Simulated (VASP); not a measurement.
# CoB2Ir2 (Fddd) in VASP: a series of runs, part 2 of 2

VASP 6.6.1. Earlier steps stand in the parts before.

## 4. Single point, PBE

The input, INCAR:

```
SYSTEM = CoB2Ir2
PREC     = Accurate       ! precision mode
ENCUT    = 520            ! plane-wave cutoff, eV
EDIFF    = 1E-6           ! SCF threshold, eV
ISMEAR   = -1             ! smearing method
SIGMA    = 0.1            ! smearing width, eV
LREAL    = .False.        ! projectors in reciprocal space
LASPH    = .True.         ! aspherical terms in the spheres
NELM     = 100            ! most SCF steps
ALGO     = Normal         ! electronic algorithm
ISIF     = 2              ! what is computed and relaxed
LWAVE    = .False.        ! write WAVECAR
LCHARG   = .True.         ! write CHGCAR
GGA      = PE             ! functional
LELF     = .True.         ! ELF
LVHAR    = .True.       
NBANDS   = 44             ! bands
```

The input, KPOINTS:

```
Automatic mesh
0
Gamma
  4 4 4
  0.5 0.5 0.5
```

The input, POSCAR:

```
CoB2Ir2
1.0
    0.0000000000      4.2462720000      2.7250570000
    0.0000000000     -4.2462720000      2.7250570000
    4.8194440000      0.0000000000     -2.7250570000
Ir B Co
4 4 2
Direct
    0.7456600000      0.4956600000      0.9913200000
    0.0043400000      0.7543400000      0.5086800000
    0.2543400000      0.5043400000      0.0086800000
    0.9956600000      0.2456600000      0.4913200000
    0.6970000000      0.8030000000      0.2500000000
    0.0530000000      0.4470000000      0.2500000000
    0.3030000000      0.1970000000      0.7500000000
    0.9470000000      0.5530000000      0.7500000000
    0.3750000000      0.1250000000      0.2500000000
    0.6250000000      0.8750000000      0.7500000000
```

Potentials or basis: VASP PAW PBE potentials, release 64 (Ir, B, Co).

Started as:

```bash
cat potpaw_PBE.64/Ir/POTCAR potpaw_PBE.64/B/POTCAR potpaw_PBE.64/Co/POTCAR > POTCAR
mpirun -np 1 vasp_std > vasp.out
```

OUTCAR:

```text
SYSTEM = CoB2Ir2
   PREC = Accurate
   ENCUT = 520
   EDIFF = 1E-6
   ISMEAR = -1
   LREAL = .False.
   LASPH = .True.
   NELM = 100
   ISIF = 2
   GGA = PE

 ion  position               nearest neighbor table
   1  0.746  0.496  0.991-   7 1.89   8 1.89   5 1.96   6 1.96   2 2.49   3 2.52   3 2.52  10 2.78
                            10 2.78   9 3.00   9 3.00
   2  0.004  0.754  0.509-   7 1.89   8 1.89   5 1.96   6 1.96   1 2.49   4 2.52   4 2.52  10 2.78
                            10 2.78   9 3.00   9 3.00
   3  0.254  0.504  0.009-   5 1.89   6 1.89   7 1.96   8 1.96   4 2.49   1 2.52   1 2.52   9 2.78
                             9 2.78  10 3.00  10 3.00
   4  0.996  0.246  0.491-   5 1.89   6 1.89   7 1.96   8 1.96   3 2.49   2 2.52   2 2.52   9 2.78
                             9 2.78  10 3.00  10 3.00
   5  0.697  0.803  0.250-   3 1.89   4 1.89   1 1.96   2 1.96
   6  0.053  0.447  0.250-   3 1.89   4 1.89   1 1.96   2 1.96
   7  0.303  0.197  0.750-   1 1.89   2 1.89   3 1.96   4 1.96
   8  0.947  0.553  0.750-   1 1.89   2 1.89   3 1.96   4 1.96
[... 209 lines left out ...]
      3      -1.2287      2.00000
      4      -0.3581      2.00000
      5       0.3922      2.00000
      6       1.1055      2.00000
[... 694 lines left out ...]
     43      14.7398      0.00000
     44      15.0693      0.00000

------------------------ aborting loop because EDIFF is reached ----------------------------------------

  FORCE on cell =-STRESS in cart. coord.  units (eV):
  Direction    XX          YY          ZZ          XY          YZ          ZX
  --------------------------------------------------------------------------------------
  -------------------------------------------------------------------------------------
  Total       53.3529681     46.1800216     33.1583519      0.0000000     -0.0000000      0.0000000
  in kB      766.4058876    663.3677884    476.3138214      0.0000000     -0.0000000      0.0000000
  external PRESSURE =     635.3624991 kB  Pullay stress =       0.0000000 kB

 VOLUME and BASIS-vectors are now :
 -----------------------------------------------------------------------------
  energy-cutoff  :      520.00
  volume of cell :      111.53
      direct lattice vectors                 reciprocal lattice vectors
     0.000000000  4.246272000  2.725057000     0.103746407  0.117750347  0.183482401
     0.000000000 -4.246272000  2.725057000     0.103746407 -0.117750347  0.183482401
     4.819444000  0.000000000 -2.725057000     0.207492815  0.000000000  0.000000000

 POSITION                                       TOTAL-FORCE (eV/Angst)
 -----------------------------------------------------------------------------------
      4.77761      1.06157      0.68126        -2.491155     -0.000000     -0.000000
      2.45155     -3.18470      0.68126         2.491155     -0.000000      0.000000
      0.04183     -1.06157      2.04379         2.491155     -0.000000     -0.000000
      2.36789      3.18470      2.04379        -2.491155     -0.000000      0.000000
      1.20486     -0.45010      3.40632        -0.000000     -2.761517     -0.000000
      1.20486     -1.67303      0.68126        -0.000000      2.761517     -0.000000
      3.61458      0.45010     -0.68126        -0.000000      2.761517      0.000000
      3.61458      1.67303      2.04379        -0.000000     -2.761517     -0.000000
      1.20486      1.06157      0.68126        -0.000000     -0.000000     -0.000000
      3.61458     -1.06157      2.04379        -0.000000     -0.000000     -0.000000
 -----------------------------------------------------------------------------------
    total drift:                               -0.000000     -0.000000      0.000000

  FREE ENERGIE OF THE ION-ELECTRON SYSTEM (eV)
  ---------------------------------------------------
  free  energy   TOTEN  =       -68.6882190004 eV

  energy  without entropy=      -68.3211489147  energy(sigma->0) =      -68.50468396
```

OSZICAR:

```text
N       E                     dE             d eps       ncg     rms          rms(c)
DAV:   1     0.663264421261E+03    0.66326E+03   -0.29002E+04  1320   0.161E+03
DAV:   2    -0.712087478068E+01   -0.67039E+03   -0.63108E+03  1324   0.443E+02
DAV:   3    -0.782288673111E+02   -0.71108E+02   -0.65027E+02  1624   0.153E+02
DAV:   4    -0.818586925553E+02   -0.36298E+01   -0.35466E+01  1696   0.338E+01
DAV:   5    -0.819796557993E+02   -0.12096E+00   -0.12052E+00  1792   0.551E+00    0.736E+01
DAV:   6    -0.118324102005E+03   -0.36344E+02   -0.19103E+02  1892   0.152E+02    0.733E+01
DAV:   7    -0.682544269688E+02    0.50070E+02   -0.10435E+02  1748   0.151E+02    0.113E+01
DAV:   8    -0.691202593845E+02   -0.86583E+00   -0.11095E+01  1624   0.237E+01    0.123E+01
DAV:   9    -0.691258915314E+02   -0.56321E-02   -0.23466E+00  1888   0.193E+01    0.771E+00
DAV:  10    -0.688295937102E+02    0.29630E+00   -0.25268E-01  1920   0.672E+00    0.475E+00
DAV:  11    -0.687279062965E+02    0.10169E+00   -0.60137E-02  2088   0.263E+00    0.270E+00
DAV:  12    -0.687013521120E+02    0.26554E-01   -0.21392E-02  1960   0.132E+00    0.163E+00
DAV:  13    -0.686922727010E+02    0.90794E-02   -0.50273E-03  1884   0.708E-01    0.855E-01
DAV:  14    -0.686889199907E+02    0.33527E-02   -0.25157E-03  2096   0.490E-01    0.390E-01
DAV:  15    -0.686883806145E+02    0.53938E-03   -0.72613E-04  1828   0.223E-01    0.178E-01
DAV:  16    -0.686882123340E+02    0.16828E-03   -0.25882E-04  2124   0.178E-01    0.197E-02
DAV:  17    -0.686882189228E+02   -0.65889E-05   -0.49971E-05  1420   0.575E-02    0.212E-02
DAV:  18    -0.686882190004E+02   -0.77557E-07   -0.53231E-07   940   0.416E-03
   1 F= -.68688219E+02 E0= -.68504684E+02  d E =-.367070E+00
```

stdout:

```text
POSCAR found type information on POSCAR IrB Co
 POSCAR found :  3 types and      10 ions
 scaLAPACK will be used
 LDA part: xc-table for (Slater+PW92), standard interpolation
 POSCAR, INCAR and KPOINTS ok, starting setup
 FFT: planning ... GRIDC
 FFT: planning ... GRID_SOFT
 FFT: planning ... GRID
 WAVECAR not read
 entering main loop
```

It took 93 s on 1 thread of Intel Xeon Platinum 8375C at 2.90GHz (Ice Lake), shared host; peak memory 0.28 GiB.

What came out:

| Quantity | Value |
| --- | --- |
| Free energy | -68.6882 eV |
| Pressure | 63.5 GPa |
| Largest force | 2.762 eV/Å |
| Band gap on the k mesh | none (metal or under the smearing width) |

Forces in eV/Å, atoms in the order of the input:
```
Ir  -2.491  0.000  0.000
Ir   2.491  0.000  0.000
Ir   2.491  0.000  0.000
Ir  -2.491  0.000  0.000
B    0.000 -2.762  0.000
B    0.000  2.762  0.000
B    0.000  2.762  0.000
B    0.000 -2.762  0.000
Co   0.000  0.000  0.000
Co   0.000  0.000  0.000
```

Stress tensor (GPa, compression positive):
```
76.64  0.00  0.00
 0.00 66.34  0.00
 0.00  0.00 47.63
```

Caveat: the k mesh is coarse (spacing up to 0.38 Å⁻¹), so the values aren't converged; the pressure on the cell as given is tens of GPa; forces of over 1 eV/Å show positions far from the minimum, so gaps and moduli don't describe the material at rest.
